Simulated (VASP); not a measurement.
Output of a VASP run:

File OSZICAR:
```
       N       E                     dE             d eps       ncg     rms          rms(c)
DAV:   1     0.802516152634E+02    0.80252E+02   -0.66113E+03   528   0.804E+02
DAV:   2    -0.323858079614E+01   -0.83490E+02   -0.79568E+02   620   0.240E+02
DAV:   3    -0.637587594898E+01   -0.31373E+01   -0.31295E+01   590   0.470E+01
DAV:   4    -0.639907605615E+01   -0.23200E-01   -0.23197E-01   610   0.416E+00
DAV:   5    -0.639938498777E+01   -0.30893E-03   -0.30893E-03   595   0.465E-01    0.112E+01
DAV:   6    -0.599319354730E+01    0.40619E+00   -0.85536E-01   780   0.146E+01    0.837E+00
DAV:   7    -0.597557284931E+01    0.17621E-01   -0.15615E-01   535   0.336E+00    0.352E+00
DAV:   8    -0.597047341072E+01    0.50994E-02   -0.20768E-02   560   0.207E+00    0.264E-01
DAV:   9    -0.597008836736E+01    0.38504E-03   -0.24769E-03   605   0.852E-01    0.800E-02
DAV:  10    -0.597006870744E+01    0.19660E-04   -0.17233E-04   555   0.157E-01    0.595E-02
DAV:  11    -0.597006944265E+01   -0.73521E-06   -0.98954E-06   640   0.249E-02
   1 F= -.59700694E+01 E0= -.59699579E+01  d E =-.223155E-03
```

OUTCAR:
```
------------------------ aborting loop because EDIFF is reached ----------------------------------------
  FORCE on cell =-STRESS in cart. coord.  units (eV):
  Direction    XX          YY          ZZ          XY          YZ          ZX
  --------------------------------------------------------------------------------------
  Total       -0.2704368     -0.2704368     -0.2704368      0.0000000      0.0000000      0.0000000
  in kB       -8.6776313     -8.6776313     -8.6776313      0.0000000      0.0000000      0.0000000
  external PRESSURE =      -8.6776313 kB  Pullay stress =       0.0000000 kB
  volume of cell :       49.93
      direct lattice vectors                 reciprocal lattice vectors
     0.000000000  2.922683000  2.922683000    -0.171075686  0.171075686  0.171075686
     2.922683000  0.000000000  2.922683000     0.171075686 -0.171075686  0.171075686
     2.922683000  2.922683000  0.000000000     0.171075686  0.171075686 -0.171075686
  FREE ENERGIE OF THE ION-ELECTRON SYSTEM (eV)
  ---------------------------------------------------
  free  energy   TOTEN  =        -5.9700694426 eV

  energy  without entropy=       -5.9698462879  energy(sigma->0) =       -5.96995787
```
(Selected blocks of OUTCAR.)

POSCAR:
```
HgS
1
    0.0000000000     2.9226830000     2.9226830000
    2.9226830000     0.0000000000     2.9226830000
    2.9226830000     2.9226830000     0.0000000000
Hg S
1 1
Direct
  0.0000000000   0.0000000000   0.0000000000
  0.2500000000   0.2500000000   0.2500000000
```

Problem. Reconstruct the remaining input files.

Solution. This is not unique; one that fits is the input of the run itself, LDA (Ceperley-Alder, Perdew-Zunger), plane waves, VASP's LDA PAW potentials (set 64).

**KPOINTS**
```
kpoints
0
Gamma
  7 7 7
0 0 0
```

### INCAR
```
# general
SYSTEM  = HgS
PREC    = Accurate
ENCUT   = 300
LREAL   = .FALSE.
LASPH   = .TRUE.

# electronic loop
EDIFF   = 1E-6
NELM    = 100
ALGO    = Normal
LMAXMIX = 6

# smearing
ISMEAR  = -1
SIGMA   = 0.02

# ions
ISIF    = 2

# output
LWAVE   = .FALSE.
LCHARG  = .FALSE.
```

POTCAR, in this order: Hg S (LDA.64 set). Program: vasp_std.

The structure is a typed HgS crystal (F-43m). The cell was not relaxed at this level, and its volume differs by -5.9 % from the start's.
